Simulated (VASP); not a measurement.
Method: PBE GGA, VASP's PBE PAW potentials (set 64) (plane waves; VASP 6.6.1).

Input for VASP

### KPOINTS
```
Automatic mesh
0
gamma
  6 6 3
```

**POSCAR**
```
SnS2
1
    1.8509326568    -3.2059096898    -0.0000000000
    1.8509326568     3.2059096898     0.0000000000
    0.0000000000    -0.0000000000     6.6375569317
Sn S
1 2
Direct
  1.0000000000   1.0000000000   0.0000000000
  0.3333330000   0.6666670000   0.2227193572
  0.6666670000   0.3333330000   0.7772806428
```

### INCAR
```
# general
SYSTEM   =  SnS2
PREC     =  Accurate
ENCUT    =  520
LREAL    =  .FALSE.   # projection in real space or not
LASPH    =  .TRUE.   # aspherical one-centre terms

# electronic loop
EDIFF    =  1E-6   # SCF stop (eV)
NELM     =  100
ALGO     =  Normal
LMAXMIX  =  4   # l cut-off of mixed one-centre charges

# smearing
ISMEAR   =  0
SIGMA    =  0.05

# functional
GGA      =  PE   # PBE

# output
LWAVE    =  .FALSE.
LCHARG   =  .TRUE.
```

POTCAR, in this order: Sn_d S (PBE.64 set). Program: vasp_std.

Without a dispersion term in the relaxation, distances and binding between the weakly bound layers, chains or molecules are unreliable, and so is what depends on them.

Question: Estimate the energy per atom (σ→0).

Answer: 
The energy per atom (σ→0) is -4.405 eV/atom.

File OSZICAR:
```
...
DAV:   6    -0.132381969174E+02    0.49587E+00   -0.12381E+00   866   0.124E+01    0.597E+00
DAV:   7    -0.132159787959E+02    0.22218E-01   -0.29705E-01   784   0.376E+00    0.194E+00
DAV:   8    -0.132154498856E+02    0.52891E-03   -0.27313E-02   765   0.176E+00    0.620E-01
DAV:   9    -0.132159596877E+02   -0.50980E-03   -0.24560E-03   743   0.425E-01    0.142E-01
DAV:  10    -0.132159609307E+02   -0.12430E-05   -0.30671E-04   841   0.152E-01    0.774E-02
DAV:  11    -0.132160217843E+02   -0.60854E-04   -0.92273E-05   659   0.639E-02    0.224E-02
DAV:  12    -0.132160214924E+02    0.29189E-06   -0.34712E-06   764   0.149E-02
   1 F= -.13216021E+02 E0= -.13216021E+02  d E =-.830481E-14
```

The compound is SnS2 in the 1T layered structure. It was relaxed first, which changed the volume by +16 %.
